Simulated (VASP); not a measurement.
# BeB2 (P6/mmm) in VASP: further runs

The runs below take BeB2 through single point, with PBEsol.

All numbers are computed with VASP 6.6.1; they aren't measurements. Logs are shortened: lines on timing, memory, paths and dates and some standing lists are left out, and cuts for length are marked.

### 1 The cell of the first run

The structure is hexagonal, space group P6/mmm (No. 191). Conventional cell: a = 2.941 Å, b = 2.941 Å, c = 2.872 Å, α = 90.00°, β = 90.00°, γ = 120.00°. Be (site symmetry 6/mmm) has 12 B at 2.22 Å and 2 Be at 2.87 Å within 2.9 Å. Within 2.3 Å of B (site symmetry -6m2) lie 3 B at 1.70 Å and 6 Be at 2.22 Å.

### 2 Single point, PBEsol

The input, INCAR:

```
ALGO = Normal ; EDIFF = 1E-7
ENCUT = 520 ; GGA = PS
ISIF = 2 ; ISMEAR = -1
LASPH = True ; LCHARG = False
LREAL = False ; LWAVE = False
NBANDS = 11 ; NELM = 100
PREC = Accurate ; SIGMA = 0.1
```

The input, KPOINTS:

```
k-points
0
Gamma
  17 17 15
```

The input, POSCAR:

```
BeB2
1.0
    2.9410297182      0.0000000000      0.0000000000
   -1.4705148591      2.5470064492      0.0000000000
    0.0000000000      0.0000000000      2.8718366810
Be B
1 2
Direct
    0.0000000000      0.0000000000      0.0000000000
    0.3333333333      0.6666666667      0.5000000000
    0.6666666667      0.3333333333      0.5000000000
```

Potentials or basis: VASP PAW PBE potentials, release 64 (Be, B).

Launch:

```bash
$ cat potpaw_PBE.64/Be/POTCAR potpaw_PBE.64/B/POTCAR > POTCAR
$ mpirun -np 1 vasp_std > vasp.out
```

OUTCAR:

```text
EDIFF = 1E-7
   ENCUT = 520
   GGA = PS
   ISIF = 2
   ISMEAR = -1
   LASPH = True
   LREAL = False
   NELM = 100
   PREC = Accurate

 ion  position               nearest neighbor table
   1  0.000  0.000  0.000-   2 2.22   3 2.22   2 2.22   3 2.22   2 2.22   2 2.22   3 2.22   3 2.22
                             3 2.22   3 2.22   2 2.22   2 2.22
   2  0.333  0.667  0.500-   3 1.70   3 1.70   3 1.70   1 2.22   1 2.22   1 2.22   1 2.22   1 2.22
                             1 2.22
   3  0.667  0.333  0.500-   2 1.70   2 1.70   2 1.70   1 2.22   1 2.22   1 2.22   1 2.22   1 2.22
                             1 2.22

  LATTYP: Found a hexagonal cell.
 ALAT       =     2.9410297182
 C/A-ratio  =     0.9764731935

  Lattice vectors:

 A1 = (   2.9410297182,   0.0000000000,   0.0000000000)
 A2 = (  -1.4705148591,   2.5470064492,   0.0000000000)
 A3 = (   0.0000000000,   0.0000000000,   2.8718366810)

Analysis of symmetry for initial positions (statically):
=====================================================================
 Subroutine PRICEL returns:
 Original cell was already a primitive cell.

 Routine SETGRP: Setting up the symmetry group for a
 hexagonal supercell.

 Subroutine GETGRP returns: Found 24 space group operations
 (whereof 24 operations were pure point group operations)
 out of a pool of 24 trial point group operations.

The static configuration has the point symmetry D_6h.

Analysis of symmetry for dynamics (positions and initial velocities):
=====================================================================
 Subroutine PRICEL returns:
 Original cell was already a primitive cell.

 Routine SETGRP: Setting up the symmetry group for a
 hexagonal supercell.

 Subroutine GETGRP returns: Found 24 space group operations
 (whereof 24 operations were pure point group operations)
 out of a pool of 24 trial point group operations.

The dynamic configuration has the point symmetry D_6h.

 Subroutine INISYM returns: Found 24 space group operations
 (whereof 24 operations are pure point group operations),
 and found     1 'primitive' translations

----------------------------------------------------------------------------------------

                                     Primitive cell

  volume of cell :      21.5124

  direct lattice vectors                    reciprocal lattice vectors
     2.941029718  0.000000000  0.000000000     0.340016965  0.196308887  0.000000000
    -1.470514859  2.547006449  0.000000000     0.000000000  0.392617773  0.000000000
     0.000000000  0.000000000  2.871836681     0.000000000  0.000000000  0.348209216

[... 91 lines left out ...]
   ISIF   =      2    stress and relaxation
   ISYM   =      2    0-nonsym 1-usesym 2-fastsym
   POTIM  = 0.5000    time-step for ionic-motion
   TEBEG  =    0.0;   TEEND  =   0.0 temperature during run
   PSTRESS=    0.0 pullay stress
   NELECT =       8.0000    total number of electrons
   NUPDOWN=      -1.0000    fix difference up-down
   EMIN   =  10.00;   EMAX   =-10.00  energy-range for DOS
   EFERMI =   0.00;   METHOD = LEGACY
   ISMEAR =    -1;   SIGMA  =   0.10  broadening in eV -4-tet -1-fermi 0-gaus
   EFERMI_NEDOS =   21; number of points for ismear=-14 and -15
   IALGO  =     38    algorithm
   IMIX   =      4    mixing-type and parameters
     AMIX     =   0.40;   BMIX     =  1.00
     AMIX_MAG =   1.60;   BMIX_MAG =  1.00
  volume/ion in A,a.u.               =       7.17        48.39
  Fermi-wavevector in a.u.,A,eV,Ry     =   1.177267  2.224713 18.857109  1.385958
  Thomas-Fermi vector in A             =   2.313617
   LORBIT       =      0    0 simple, 1 ext, 2 COOP (PROOUT), +10 PAW based schemes
   GGA     = PS    functional components
   LHFCALC =     F    Hartree Fock is set to
   AEXX    =    0.0000 exact exchange contribution
   IVDW    =     0    specifies the selected vdW correction
   LEPSILON=     F    determine dielectric tensor
   LRPA    =     F    only Hartree local field effects (RPA)
 non-spin polarized calculation
  energy-cutoff  :      520.00
  volume of cell :       21.51
 maximum number of plane-waves:       605
 NGX is ok and might be reduce to    24
   NGX = 11   NGY = 11   NGZ = 11

 number of electron       8.0000000 magnetization

 Free energy of the ion-electron system (eV)
  ---------------------------------------------------
  ext. energy  EPLUGINS =         0.00000000
  ---------------------------------------------------
  free energy    TOTEN  =       -17.75395065 eV

  energy without entropy =      -17.73791876  energy(sigma->0) =      -17.74593470

 E-fermi :   6.9239     XC(G=0): -11.5878

 val. band max:        6.9041586147   @ k =   0.4706   0.0000   0.2667
 cond. band min:       6.9625859249   @ k =   0.2353   0.1765   0.0667
 fundamental gap:      0.0584273102
 Fermi energy:         6.9239184260

 k-point     1 :       0.0000    0.0000    0.0000
  band No.  band energies     occupation
      1      -7.5166      2.00000
      2       4.7374      2.00000
      3       6.7692      1.64900
      4       6.7692      1.64900
      5      10.5073      0.00000
      6      10.5073      0.00000
      7      12.4170      0.00000
      8      16.1732      0.00000
      9      19.2437      0.00000
     10      19.4252      0.00000
     11      22.1155      0.00000
[... 309 lines left out ...]
 k-point    24 :       0.1765    0.1765    0.0000
  band No.  band energies     occupation
      1      -5.8754      2.00000
      2       1.7456      2.00000
      3       2.3957      2.00000
      4       6.7246      1.76023
      5      12.5047      0.00000
      6      14.2623      0.00000
      7      14.4435      0.00000
      8      15.2868      0.00000
      9      17.2980      0.00000
     10      17.5816      0.00000
     11      20.6617      0.00000

 [... further k-points ...]
[... 5 lines left out ...]
  --------------------------------------------------------------------------------------
  -------------------------------------------------------------------------------------
  Total       -0.5857434     -0.5857434     -0.2715318      0.0000000     -0.0000000      0.0000000
  in kB      -43.6243290    -43.6243290    -20.2228380      0.0000000     -0.0000000      0.0000000
  external PRESSURE =     -35.8238320 kB  Pullay stress =       0.0000000 kB

 VOLUME and BASIS-vectors are now :
 -----------------------------------------------------------------------------
  energy-cutoff  :      520.00
  volume of cell :       21.51
      direct lattice vectors                 reciprocal lattice vectors
     2.941029718  0.000000000  0.000000000     0.340016965  0.196308887  0.000000000
    -1.470514859  2.547006449  0.000000000     0.000000000  0.392617773  0.000000000
     0.000000000  0.000000000  2.871836681     0.000000000  0.000000000  0.348209216

 POSITION                                       TOTAL-FORCE (eV/Angst)
 -----------------------------------------------------------------------------------
      0.00000      0.00000      0.00000        -0.000000      0.000000      0.000000
     -0.00000      1.69800      1.43592         0.000000      0.000000     -0.000000
      1.47051      0.84900      1.43592        -0.000000      0.000000      0.000000
 -----------------------------------------------------------------------------------
    total drift:                                0.000000     -0.000000      0.000000

  FREE ENERGIE OF THE ION-ELECTRON SYSTEM (eV)
  ---------------------------------------------------
  free  energy   TOTEN  =       -17.7539506452 eV

  energy  without entropy=      -17.7379187581  energy(sigma->0) =      -17.74593470
```

stdout:

```text
POSCAR found type information on POSCAR BeB
 POSCAR found :  2 types and       3 ions
 scaLAPACK will be used
 -----------------------------------------------------------------------------
|                                                                             |
|                                                                             |
|     You enforced a specific xc type in the INCAR file but a different       |
|     I HOPE YOU KNOW WHAT YOU ARE DOING!                                     |
|                                                                             |
 -----------------------------------------------------------------------------

 LDA part: xc-table for (Slater+PW92), standard interpolation
 POSCAR, INCAR and KPOINTS ok, starting setup
 FFT: planning ... GRIDC
 FFT: planning ... GRID_SOFT
 FFT: planning ... GRID
 WAVECAR not read
 entering main loop
```

Wall time 23 s (1 thread of Intel Xeon Platinum 8488C (Sapphire Rapids), shared host); peak memory 0.18 GiB.

What came out:

| Item | Value |
| --- | --- |
| Free energy | -17.7540 eV |
| Pressure | -3.6 GPa |
| Band gap on the k mesh | zero (band 4 reaches 10.67 eV, above the bottom of band 5 at 3.64 eV) |

Caveat: the PAW data sets were made with another functional, which shifts forces and pressure a little.

### 3 Single point, PBEsol

This run uses another cell than the first one, of 7.03 Å³/atom, 0.980 times its volume.

The input, INCAR:

```
SYSTEM = BeB2
ALGO = Normal
EDIFF = 1E-7
ENCUT = 520
GGA = PS
ISIF = 2
ISMEAR = -1
LASPH = .TRUE.
LCHARG = .FALSE.
LREAL = .FALSE.
LWAVE = .FALSE.
NBANDS = 11
NELM = 100
PREC = Accurate
SIGMA = 0.1
```

The input, KPOINTS:

```
k-points
0
G
  18 18 14
  0 0 0
```

The input, POSCAR:

```
BeB2
1.0
    2.9216413678      0.0000000000      0.0000000000
   -1.4608206839      2.5302156452      0.0000000000
    0.0000000000      0.0000000000      2.8525929122
Be B
1 2
Direct
    0.0000000000      0.0000000000      0.0000000000
    0.3333333333      0.6666666667      0.5000000000
    0.6666666667      0.3333333333      0.5000000000
```

Potentials or basis: VASP PAW PBE potentials, release 64 (Be, B).

Launch:

```bash
$ cat potpaw_PBE.64/Be/POTCAR potpaw_PBE.64/B/POTCAR > POTCAR
$ mpirun -np 1 vasp_std > vasp.out
```

Run time: 26 s. Hardware: 1 thread of Intel Xeon Platinum 8488C (Sapphire Rapids), shared host; peak memory 0.19 GiB.

Results (log left out):

- Free energy: -17.7579 eV
- Pressure: 0.4 GPa
- Band gap on the k mesh: zero (band 4 reaches 11.27 eV, above the bottom of band 5 at 3.22 eV)

Stress tensor (GPa, compression positive):
```
0.49 0.00 0.00
0.00 0.49 0.00
0.00 0.00 0.26
```

Levels at points of the mesh, in eV from the Fermi level:
| k point | band 1 | band 2 | band 3 | band 4 | band 5 | band 6 | band 7 | band 8 |
| --- | --- | --- | --- | --- | --- | --- | --- | --- |
| (0.00, 0.00, 0.00) | -14.58 | -2.21 | -0.14 | -0.14 | 3.63 | 3.63 | 5.61 | 9.49 |
| (0.50, 0.00, 0.00) | -10.49 | -9.76 | -3.88 | 2.48 | 3.96 | 3.98 | 7.56 | 9.63 |
| (0.00, 0.00, 0.50) | -12.24 | -9.14 | 0.74 | 0.74 | 7.35 | 7.35 | 8.47 | 8.49 |
| (0.50, 0.00, 0.50) | -8.33 | -7.46 | -5.75 | -2.31 | -2.21 | 5.22 | 5.74 | 8.20 |

Caveat: the PAW data sets were made with another functional, which shifts forces and pressure a little.
